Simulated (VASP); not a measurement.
Computed with LDA (Ceperley-Alder, Perdew-Zunger), VASP's LDA PAW potentials (set 64) (plane waves; VASP).

VASP input:

### KPOINTS
```
Automatic mesh
0
Gamma
3 3 3
0.5 0.5 0.5
```

### INCAR
```
# general
SYSTEM  = CsSnBr3
PREC    = Accurate
ENCUT   = 180
LREAL   = F   # projection in real space or not
LASPH   = T   # aspherical one-centre terms

# electronic loop
EDIFF   = 1E-6   # SCF stop (eV)
NELM    = 100   # most electronic steps
ALGO    = Normal
LMAXMIX = 4

# smearing
ISMEAR  = -1
SIGMA   = 0.136

# ions
IBRION  = 2
NSW     = 50
ISIF    = 3   # ions, shape and volume
EDIFFG  = -0.01   # ionic stop

# output
LWAVE   = F
LCHARG  = F
```

**POSCAR**
```
CsSnBr3
1.0
  5.8816350000   0.0000000000   0.0000000000
  0.0000000000   5.8816350000   0.0000000000
  0.0000000000   0.0000000000   5.8816350000
Cs Sn Br
1 1 3
direct
  0.0000000000   0.0000000000   0.0000000000
  0.5000000000   0.5000000000   0.5000000000
  0.5000000000   0.0000000000   0.5000000000
  0.0000000000   0.5000000000   0.5000000000
  0.5000000000   0.5000000000   0.0000000000
```

POTCAR, in this order: Cs_sv Sn_d Br (LDA.64 set). Program: vasp_std.

At this cut-off the stress carries a Pulay error, which pulls relaxed volumes low. Gaps are read on the run's mesh, which can miss a band edge. Energy and stress use the plane-wave basis of the starting cell. Unless said otherwise, spin-orbit coupling is left out, though it shifts the bands of the heavy elements here.

**Question.** Predict the energy per atom (σ→0), volume per atom, band gap (on the k-mesh).

**Answer.** 
```
Property                                                    Result
------------------------  ----------------------------------------
energy per atom (σ→0)                               -3.677 eV/atom
band gap (on the k-mesh)  none (metal, semimetal or under 0.01 eV)
volume per atom                                     33.36 Å^3/atom
```

**OSZICAR**
```
...
DAV:   1    -0.184259693212E+02   -0.27047E-01   -0.54141E-01   266   0.614E+00    0.834E-01
DAV:   2    -0.184062171250E+02    0.19752E-01   -0.36211E-02   270   0.141E+00    0.336E-01
DAV:   3    -0.184018402185E+02    0.43769E-02   -0.14553E-02   280   0.876E-01    0.128E-01
DAV:   4    -0.184016921007E+02    0.14812E-03   -0.26500E-04   234   0.110E-01    0.928E-02
DAV:   5    -0.184016144504E+02    0.77650E-04   -0.99999E-05   280   0.780E-02    0.213E-02
DAV:   6    -0.184016122253E+02    0.22250E-05   -0.11485E-05   236   0.275E-02    0.330E-03
DAV:   7    -0.184016121152E+02    0.11012E-06   -0.28645E-07   140   0.398E-03
   4 F= -.18401612E+02 E0= -.18386284E+02  d E =-.139707E+01
```

The structure comes from a computed database's CsSnBr3 entry; how it stands against other phases isn't given here. This run relaxes it. The cut-off of 180 eV is far too low for a cell relaxation, so the lattice constant shrinks too far, from 5.88 to 5.50 Å. The volume and the missing gap are artefacts of that squeezed cell: cubic CsSnBr3 is a semiconductor. Symmetry was kept, so distortions that lower it aren't found. The k-mesh is coarse (spacing up to 0.38 per Å, 2π included), so the numbers may not be converged in it. The run is one of a series of settings (EDIFFG = -0.01, ENCUT = 180, IBRION = 2, ISIF = 3, ISMEAR = -1, NSW = 50, SIGMA = 0.136, KPOINTS 3×3×3 Γ-centred mesh shifted by (0.5, 0.5, 0.5) against the base run), some of them coarse on purpose.
